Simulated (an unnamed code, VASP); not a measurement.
# Te2Pd: VASP beside the unnamed code

Aim: how closely do two programs agree when they are given the same cell, functional and k mesh? The cell is taken from a series of runs on this material, whose earlier steps may have relaxed, scaled, displaced or heated it; both programs get it as it stands.

Calculated with the unnamed code; plane waves, with VASP 6.6.1 beside it; LDA.

### 1. The starting structure

The cell holds 3 atoms: 1 Pd and 2 Te. Its edges and angles: a = 3.638 Å, b = 3.638 Å, c = 31.000 Å, α = 90.0°, β = 90.0°, γ = 120.0°. Vacuum lies along c.

As a file:

```cif
data_structure
_symmetry_space_group_name_H-M 'P 1'
_symmetry_Int_Tables_number 1
_cell_length_a 3.6379
_cell_length_b 3.6379
_cell_length_c 31.0000
_cell_angle_alpha 90.000
_cell_angle_beta 90.000
_cell_angle_gamma 120.000
_cell_volume 355.29
loop_
_atom_site_label
_atom_site_type_symbol
_atom_site_fract_x
_atom_site_fract_y
_atom_site_fract_z
_atom_site_occupancy
Pd1 Pd 0.33333 0.66667 0.32258 1
Te2 Te 0.66667 0.33333 0.37566 1
Te3 Te 0.66667 0.33333 0.26950 1
```

### 2. VASP: zone-centre phonons, LDA

Second derivatives magnify differences that forces hide, and they need a tight electronic threshold.

Lines of VASP's logs that name or quote its potential files are left out.

Input file INCAR:

```
SYSTEM = Te2Pd
PREC = Accurate
ENCUT = 500
EDIFF = 1E-08
NELM = 120
ISMEAR = 1
SIGMA = 0.2
LREAL = .FALSE.
ALGO = Normal
GGA = PW92
NBANDS = 17
LASPH = .TRUE.
LORBIT = 11
LWAVE = .FALSE.
LCHARG = .FALSE.
ISIF = 2
IBRION = 8
GGA_COMPAT = .FALSE.
NELMDL = -8
KPAR = 2
```

Input file POSCAR:

```
Te2Pd
1.0
    3.6378678587      0.0000000000      0.0000000000
   -1.8189339293      3.1504859813      0.0000000000
    0.0000000000      0.0000000000     31.0000000000
Pd Te
1 2
Direct
    0.3333333333      0.6666666667      0.3225806452
    0.6666666666      0.3333333334      0.3756611711
    0.6666666666      0.3333333334      0.2695001193
```

Input file KPOINTS:

```
Automatic mesh
0
Gamma
15 15 1
0 0 0
```

The projector-augmented-wave data sets are Pd and Te (LDA family, release 64).

Launch:

```
$ mpirun -np 2 vasp_std
```

Numbers of over 12 decimals in the logs are rounded to 6 here.

What it wrote:

```text
[banner, memory and clock lines left out]
running    2 mpi-ranks, on    1 nodes
 distrk:  each k-point on    1 cores,    2 groups
 distr:  one band on    1 cores,    1 groups

 POSCAR found type information on POSCAR PdTe
 POSCAR found :  2 types and       3 ions
|                                                                             |
|               ----> ADVICE to this user running VASP <----                  |
|                                                                             |
|     You enforced a specific xc type in the INCAR file but a different       |
|     [... a line on the potential file left out ...]
|     I HOPE YOU KNOW WHAT YOU ARE DOING!                                     |
|                                                                             |

 LDA part: xc-table for (Slater(with rela. corr.)+PW92), standard interpolation
 POSCAR, INCAR and KPOINTS ok, starting setup
 FFT: planning ... GRIDC
 FFT: planning ... GRID_SOFT
 FFT: planning ... GRID
 WAVECAR not read
 entering main loop
       N       E                     dE             d eps       ncg     rms          rms(c)
DAV:   1     0.157647172994E+03    0.15765E+03   -0.66344E+03   918   0.876E+02
DAV:   2    -0.532881731642E+00   -0.15818E+03   -0.14921E+03  1387   0.161E+02
DAV:   3    -0.141493520010E+02   -0.13616E+02   -0.13494E+02  1054   0.585E+01
DAV:   4    -0.144836930695E+02   -0.33434E+00   -0.33399E+00  1432   0.101E+01
DAV:   5    -0.144876448952E+02   -0.39518E-02   -0.39517E-02  1440   0.108E+00
DAV:   6    -0.144877335224E+02   -0.88627E-04   -0.88626E-04  1482   0.111E-01
DAV:   7    -0.144877362052E+02   -0.26828E-05   -0.26828E-05  1454   0.179E-02
DAV:   8    -0.144877362908E+02   -0.85588E-07   -0.85472E-07  1491   0.239E-03    0.128E+01
DAV:   9    -0.142810730962E+02    0.20666E+00   -0.76219E-01  1063   0.834E+00    0.755E+00
DAV:  10    -0.143424580672E+02   -0.61385E-01   -0.11374E+00  1041   0.109E+01    0.269E+00
DAV:  11    -0.141933010675E+02    0.14916E+00   -0.51775E-01  1034   0.819E+00    0.525E-01
DAV:  12    -0.141954806963E+02   -0.21796E-02   -0.35612E-02  1167   0.113E+00    0.380E-01
DAV:  13    -0.141944674520E+02    0.10132E-02   -0.40020E-03  1146   0.632E-01    0.941E-02
DAV:  14    -0.141946160969E+02   -0.14864E-03   -0.23274E-04  1066   0.105E-01    0.706E-02
[...]
DAV:  24    -0.141951592208E+02   -0.68999E-06   -0.15832E-08   913   0.118E-03    0.165E-04
DAV:  25    -0.141951597228E+02   -0.50205E-06   -0.12384E-08   886   0.611E-04    0.499E-04
DAV:  26    -0.141951598669E+02   -0.14404E-06   -0.11269E-09   962   0.396E-04    0.186E-04
DAV:  27    -0.141951600456E+02   -0.17870E-06   -0.12909E-09   869   0.164E-04    0.138E-04
DAV:  28    -0.141951600670E+02   -0.21478E-07    0.36013E-10   944   0.106E-04    0.115E-04
DAV:  29    -0.141951601178E+02   -0.50733E-07    0.37092E-10   833   0.534E-05    0.233E-05
DAV:  30    -0.141951601348E+02   -0.17061E-07    0.47888E-10   800   0.231E-05    0.193E-05
DAV:  31    -0.141951601424E+02   -0.75443E-08    0.48643E-10   782   0.249E-05
   1 F= -.14195160E+02 E0= -.14191996E+02  d E =-.949274E-02
 Linear response reoptimize wavefunctions to high precision
DAV:   1    -0.141951601449E+02   -0.24895E-08    0.53116E-10   836   0.106E-05
DAV:   2    -0.141951601449E+02   -0.57298E-10    0.52090E-10   812   0.358E-06
 Linear response DOF=           4
 Linear response progress:
  Degree of freedom:   1/  4
       N       E                     dE             d eps       ncg     rms          rms(c)
RMM:   1    -0.259412015532E+00   -0.25941E+00   -0.27505E-01  6862   0.340E+00
RMM:   2    -0.255954545980E+00    0.34575E-02   -0.63866E-03  5865   0.492E-01    0.148E-01
RMM:   3    -0.256187164706E+00   -0.23262E-03   -0.17229E-04  5887   0.925E-02    0.877E-02
RMM:   4    -0.256758819079E+00   -0.57165E-03   -0.28396E-04  6167   0.972E-02    0.163E-02
RMM:   5    -0.256700595560E+00    0.58224E-04   -0.79325E-06  6210   0.197E-02    0.955E-03
RMM:   6    -0.256657076324E+00    0.43519E-04   -0.50056E-06  6320   0.124E-02    0.153E-03
RMM:   7    -0.256660230406E+00   -0.31541E-05   -0.10866E-06  6562   0.459E-03    0.110E-03
RMM:   8    -0.256651584901E+00    0.86455E-05   -0.15329E-06  6574   0.106E-03    0.208E-04
RMM:   9    -0.256650584031E+00    0.10009E-05   -0.39920E-07  6825   0.408E-04    0.829E-05
RMM:  10    -0.256650884430E+00   -0.30040E-06   -0.15445E-07  6882   0.144E-04    0.480E-05
RMM:  11    -0.256650844388E+00    0.40043E-07   -0.61775E-08  6843   0.676E-05    0.132E-05
RMM:  12    -0.256650904856E+00   -0.60469E-07   -0.40545E-08  7044   0.346E-05    0.678E-06
RMM:  13    -0.256650971342E+00   -0.66486E-07   -0.12816E-08  6910   0.277E-05    0.119E-06
RMM:  14    -0.256650974243E+00   -0.29004E-08   -0.12470E-08  6604   0.221E-05    0.106E-06
 first order change of Fermi-energy   0.14066E-03
 force on displaced ion       1 direction 1 :  -6.158   0.000   0.000
 Linear response progress:
  Degree of freedom:   2/  4
       N       E                     dE             d eps       ncg     rms          rms(c)
RMM:   1    -0.285478737575E+00   -0.28548E+00   -0.26929E-01  1725   0.338E+00
RMM:   2    -0.280136300175E+00    0.53424E-02   -0.66425E-03  1428   0.523E-01    0.179E-01
RMM:   3    -0.280371828950E+00   -0.23553E-03   -0.20482E-04  1506   0.101E-01    0.102E-01
RMM:   4    -0.280781104769E+00   -0.40928E-03   -0.18204E-04  1594   0.603E-02    0.616E-02
RMM:   5    -0.280876455038E+00   -0.95350E-04   -0.10200E-04  1607   0.433E-02    0.782E-03
RMM:   6    -0.280868436244E+00    0.80188E-05   -0.29179E-06  1609   0.955E-03    0.580E-03
RMM:   7    -0.280837112167E+00    0.31324E-04   -0.18319E-06  1588   0.692E-03    0.194E-03
RMM:   8    -0.280848278043E+00   -0.11166E-04   -0.12752E-07  1568   0.280E-03    0.576E-04
RMM:   9    -0.280847278377E+00    0.99967E-06   -0.79418E-08  1627   0.953E-04    0.262E-04
RMM:  10    -0.280846325887E+00    0.95249E-06   -0.76163E-09  1630   0.329E-04    0.753E-05
RMM:  11    -0.280846176339E+00    0.14955E-06    0.19560E-09  1651   0.146E-04    0.522E-05
RMM:  12    -0.280846269589E+00   -0.93251E-07   -0.78073E-09  1656   0.120E-04    0.316E-05
RMM:  13    -0.280846351889E+00   -0.82300E-07   -0.22564E-08  1699   0.960E-05    0.244E-05
RMM:  14    -0.280846413807E+00   -0.61917E-07   -0.53817E-08  1707   0.948E-05    0.214E-05
RMM:  15    -0.280846415015E+00   -0.12082E-08    0.10154E-07  1726   0.608E-05    0.234E-05
RMM:  16    -0.280846378342E+00    0.36673E-07   -0.11148E-08  1667   0.489E-05    0.692E-06
RMM:  17    -0.280846353594E+00    0.24748E-07    0.57320E-08  1760   0.315E-05    0.209E-06
RMM:  18    -0.280846346550E+00    0.70439E-08   -0.28920E-09  1558   0.224E-05    0.283E-06
 first order change of Fermi-energy   0.29362E-03
 force on displaced ion       1 direction 3 :   0.000  -0.000  -6.768
 Linear response progress:
  Degree of freedom:   3/  4
       N       E                     dE             d eps       ncg     rms          rms(c)
RMM:   1    -0.393489754960E-01   -0.39349E-01    0.20784E-02  9343   0.102E+00
RMM:   2    -0.388494129811E-01    0.49956E-03   -0.14340E-03  6224   0.219E-01    0.649E-02
RMM:   3    -0.387694043941E-01    0.80009E-04   -0.82512E-05  6175   0.539E-02    0.390E-02
RMM:   4    -0.386952832496E-01    0.74121E-04   -0.13724E-05  6570   0.203E-02    0.145E-02
RMM:   5    -0.386660966693E-01    0.29187E-04   -0.14794E-06  6758   0.652E-03    0.340E-03
RMM:   6    -0.386638490745E-01    0.22476E-05    0.67531E-08  6914   0.277E-03    0.123E-03
RMM:   7    -0.386634518737E-01    0.39720E-06    0.54693E-07  6946   0.683E-04    0.796E-04
RMM:   8    -0.386631880238E-01    0.26385E-06    0.34480E-07  6965   0.245E-04    0.454E-04
RMM:   9    -0.386630200486E-01    0.16798E-06    0.14856E-07  6905   0.257E-04    0.419E-05
RMM:  10    -0.386629776636E-01    0.42385E-07    0.14696E-07  7071   0.769E-05    0.201E-05
RMM:  11    -0.386629678194E-01    0.98442E-08    0.13171E-07  7013   0.414E-05    0.726E-06
RMM:  12    -0.386629660045E-01    0.18149E-08    0.14662E-07  7054   0.329E-05    0.364E-06
RMM:  13    -0.386629665807E-01   -0.57623E-09    0.15197E-07  7039   0.258E-05    0.177E-06
RMM:  14    -0.386629666647E-01   -0.83961E-10    0.15814E-07  6240   0.229E-05    0.647E-07
RMM:  15    -0.386629674297E-01   -0.76504E-09    0.15243E-07  5091   0.221E-05    0.233E-07
RMM:  16    -0.386629667231E-01    0.70661E-09    0.16050E-07  4644   0.220E-05    0.167E-07
RMM:  17    -0.386629669526E-01   -0.22950E-09    0.15620E-07  4657   0.220E-05    0.486E-08
 first order change of Fermi-energy  -0.72445E-05
 force on displaced ion       2 direction 1 :  -3.522   0.000  -0.000
 Linear response progress:
  Degree of freedom:   4/  4
       N       E                     dE             d eps       ncg     rms          rms(c)
RMM:   1    -0.831567893703E-01   -0.83157E-01    0.38989E-02  2097   0.106E+00
RMM:   2    -0.826945977160E-01    0.46219E-03   -0.17433E-03  1527   0.243E-01    0.164E-01
RMM:   3    -0.826274410092E-01    0.67157E-04   -0.18461E-04  1598   0.723E-02    0.108E-01
RMM:   4    -0.826376034647E-01   -0.10162E-04   -0.23350E-04  1632   0.648E-02    0.716E-02
RMM:   5    -0.825237971783E-01    0.11381E-03   -0.89925E-05  1625   0.388E-02    0.129E-02
RMM:   6    -0.825177067606E-01    0.60904E-05   -0.42369E-06  1589   0.114E-02    0.955E-03
RMM:   7    -0.825098986820E-01    0.78081E-05   -0.14602E-06  1636   0.789E-03    0.485E-03
RMM:   8    -0.825105986168E-01   -0.69993E-06   -0.11175E-06  1606   0.578E-03    0.108E-03
RMM:   9    -0.825111234654E-01   -0.52485E-06   -0.10955E-07  1645   0.119E-03    0.629E-04
RMM:  10    -0.825115741749E-01   -0.45071E-06   -0.91775E-08  1651   0.454E-04    0.238E-04
RMM:  11    -0.825119059071E-01   -0.33173E-06   -0.79061E-08  1654   0.257E-04    0.178E-04
RMM:  12    -0.825125836051E-01   -0.67770E-06   -0.94168E-08  1653   0.228E-04    0.120E-04
RMM:  13    -0.825125992250E-01   -0.15620E-07   -0.21260E-07  1717   0.100E-04    0.566E-05
RMM:  14    -0.825131008332E-01   -0.50161E-06   -0.12274E-07  1703   0.191E-04    0.448E-05
[...]
RMM:  23    -0.825132217496E-01   -0.13936E-09   -0.17283E-07  1356   0.667E-05    0.473E-07
RMM:  24    -0.825132216973E-01    0.52311E-10   -0.17220E-07  1301   0.667E-05    0.377E-07
RMM:  25    -0.825132215641E-01    0.13319E-09   -0.17193E-07  1281   0.666E-05    0.233E-07
RMM:  26    -0.825132214421E-01    0.12203E-09   -0.17055E-07  1292   0.667E-05    0.317E-07
RMM:  27    -0.825132214717E-01   -0.29651E-10   -0.17192E-07  1219   0.666E-05    0.294E-07
RMM:  28    -0.825132215548E-01   -0.83032E-10   -0.17225E-07  1203   0.666E-05    0.239E-07
RMM:  29    -0.825132215399E-01    0.14905E-10   -0.17252E-07  1199   0.666E-05    0.291E-07
RMM:  30    -0.825132214862E-01    0.53683E-10   -0.17352E-07  1195   0.666E-05    0.249E-07
 first order change of Fermi-energy  -0.78888E+00
 force on displaced ion       2 direction 3 :   0.000  -0.000  -5.609
 Linear response finished
```

Parts of OUTCAR (step 2):

```text
ion  position               nearest neighbor table
   1  0.333  0.667  0.323-   2 2.67   3 2.67   2 2.67   3 2.67   2 2.67   3 2.67
   2  0.667  0.333  0.376-   1 2.67   1 2.67   1 2.67   3 3.29
   3  0.667  0.333  0.270-   1 2.67   1 2.67   1 2.67   2 3.29

  LATTYP: Found a hexagonal cell.
 ALAT       =     3.6378678587
 C/A-ratio  =     8.5214749969

 Subroutine GETGRP returns: Found 12 space group operations
 (whereof  6 operations were pure point group operations)

The static configuration has the point symmetry C_3v.
 The point group associated with its full space group is D_3h.

 Found     27 irreducible k-points:

   k-points           NKPTS =     27   k-points in BZ     NKDIM =     27   number of bands    NBANDS=     17

   dimension x,y,z NGX =    28 NGY =   28 NGZ =  240
   dimension x,y,z NGXF=    56 NGYF=   56 NGZF=  480

   ENCUT  =  500.0 eV  36.75 Ry    6.06 a.u.   6.63  6.63 56.52*2*pi/ulx,y,z

   NELECT =      22.0000    total number of electrons

 k-points in reciprocal lattice and weights: Automatic mesh
   0.00000000  0.00000000  0.00000000       0.004
   0.06666667 -0.00000000  0.00000000       0.027
   0.13333333  0.00000000  0.00000000       0.027
   0.20000000 -0.00000000  0.00000000       0.027
   0.26666667  0.00000000  0.00000000       0.027
   0.33333333 -0.00000000  0.00000000       0.027
   0.40000000 -0.00000000  0.00000000       0.027
   0.46666667  0.00000000  0.00000000       0.027
   0.06666667  0.06666667  0.00000000       0.027
[...]
0.33333333  0.26666667  0.00000000       0.053
   0.33333333  0.33333333  0.00000000       0.009

 average (electrostatic) potential at core
       1 -83.5045       2 -97.7947       3 -97.7947

  Total        0.0812589      0.0812589      0.0786278      0.0000000      0.0000000      0.0000000
  in kB        0.3664336      0.3664336      0.3545688      0.0000000      0.0000000      0.0000000
  external PRESSURE =       0.3624787 kB  Pullay stress =       0.0000000 kB

  energy-cutoff  :      500.00
  volume of cell :      355.29
      direct lattice vectors                 reciprocal lattice vectors
     3.637867859  0.000000000  0.000000000     0.274886290  0.158705674  0.000000000
    -1.818933929  3.150485981  0.000000000     0.000000000  0.317411347  0.000000000
     0.000000000  0.000000000 31.000000000     0.000000000  0.000000000  0.032258065

 POSITION                                       TOTAL-FORCE (eV/Angst)
 -----------------------------------------------------------------------------------
     -0.00000      2.10032     10.00000         0.000000      0.000000      0.000000
      1.81893      1.05016     11.64550         0.000000     -0.000000      0.025716
      1.81893      1.05016      8.35450        -0.000000     -0.000000     -0.025716
 -----------------------------------------------------------------------------------
    total drift:                                0.000001     -0.000000      0.000027

 Eigenvectors and eigenvalues of the dynamical matrix
 ----------------------------------------------------

   1 f  =    4.692156 THz    29.481683 2PiTHz  156.513464 cm-1    19.405188 meV
             X         Y         Z           dx          dy          dz
     -0.000000  2.100324 10.000000     0.000000    0.000000   -0.840237
      1.818934  1.050162 11.645496     0.000000   -0.000000    0.383407
      1.818934  1.050162  8.354504    -0.000000   -0.000000    0.383407

   2 f  =    4.475711 THz    28.121722 2PiTHz  149.293654 cm-1    18.510046 meV
             X         Y         Z           dx          dy          dz
     -0.000000  2.100324 10.000000     0.303319    0.783538    0.000000
      1.818934  1.050162 11.645496    -0.138428   -0.357590   -0.000000
      1.818934  1.050162  8.354504    -0.138428   -0.357590    0.000000

   3 f  =    4.475711 THz    28.121722 2PiTHz  149.293654 cm-1    18.510046 meV
             X         Y         Z           dx          dy          dz
     -0.000000  2.100324 10.000000    -0.783538    0.303319   -0.000000
      1.818934  1.050162 11.645496     0.357590   -0.138428   -0.000000
      1.818934  1.050162  8.354504     0.357590   -0.138428   -0.000000

   4 f  =    3.874906 THz    24.346755 2PiTHz  129.252968 cm-1    16.025318 meV
             X         Y         Z           dx          dy          dz
     -0.000000  2.100324 10.000000     0.000000    0.000000    0.000000
      1.818934  1.050162 11.645496     0.000000   -0.000000    0.707107
      1.818934  1.050162  8.354504    -0.000000   -0.000000   -0.707107

   5 f  =    2.757120 THz    17.323493 2PiTHz   91.967609 cm-1    11.402525 meV
             X         Y         Z           dx          dy          dz
     -0.000000  2.100324 10.000000     0.000000   -0.000000   -0.000000
      1.818934  1.050162 11.645496     0.255277    0.659419   -0.000000
      1.818934  1.050162  8.354504    -0.255277   -0.659419   -0.000000

   6 f  =    2.757120 THz    17.323493 2PiTHz   91.967609 cm-1    11.402525 meV
             X         Y         Z           dx          dy          dz
     -0.000000  2.100324 10.000000     0.000000    0.000000    0.000000
      1.818934  1.050162 11.645496     0.659419   -0.255277   -0.000000
      1.818934  1.050162  8.354504    -0.659419    0.255277    0.000000

   7 f/i=    0.001087 THz     0.006832 2PiTHz    0.036270 cm-1     0.004497 meV
             X         Y         Z           dx          dy          dz
     -0.000000  2.100324 10.000000    -0.179265    0.511791    0.000000
      1.818934  1.050162 11.645496    -0.196400    0.560709    0.000000
      1.818934  1.050162  8.354504    -0.196400    0.560709    0.000000

   8 f/i=    0.001087 THz     0.006832 2PiTHz    0.036270 cm-1     0.004497 meV
             X         Y         Z           dx          dy          dz
     -0.000000  2.100324 10.000000    -0.511791   -0.179265    0.000000
      1.818934  1.050162 11.645496    -0.560709   -0.196400    0.000000
      1.818934  1.050162  8.354504    -0.560709   -0.196400    0.000000

   9 f/i=    0.001464 THz     0.009199 2PiTHz    0.048838 cm-1     0.006055 meV
             X         Y         Z           dx          dy          dz
     -0.000000  2.100324 10.000000     0.000000   -0.000000    0.542220
      1.818934  1.050162 11.645496     0.000000   -0.000000    0.594137
      1.818934  1.050162  8.354504     0.000000   -0.000000    0.594137

 ELASTIC MODULI CONTR FROM IONIC RELAXATION (kBar)
 Direction    XX          YY          ZZ          XY          YZ          ZX
 --------------------------------------------------------------------------------
 XX        -233.2645   -159.1972   -193.2586     -0.0000      0.0000      0.0000
 YY        -159.1972   -233.2645   -193.2586     -0.0000     -0.0000     -0.0000
 ZZ        -193.2586   -193.2586   -190.3313     -0.0000     -0.0000     -0.0000
 XY          -0.0000     -0.0000     -0.0000    -37.0337      0.0000      0.0000
 YZ           0.0000     -0.0000     -0.0000      0.0000    -89.5484     -0.0000
 ZX           0.0000     -0.0000     -0.0000      0.0000     -0.0000    -88.2723
 --------------------------------------------------------------------------------
```

(Part 1 of 2 ends here.)

[Lines on the potential files, build, host, timing and source positions are cut from VASP's logs without a mark.]

[Logs are printed without paths, hosts, clocks, repeated set-up lines and the standing remarks that a program may print on its own settings, such as how far it seeks lower states.]

[Hosts, paths, dates, database ids (printed as entryN), source tags and the programs' standing remarks are cut or masked in the printed files.]

[VASP runs that did not converge can be left out without a line of their own.]
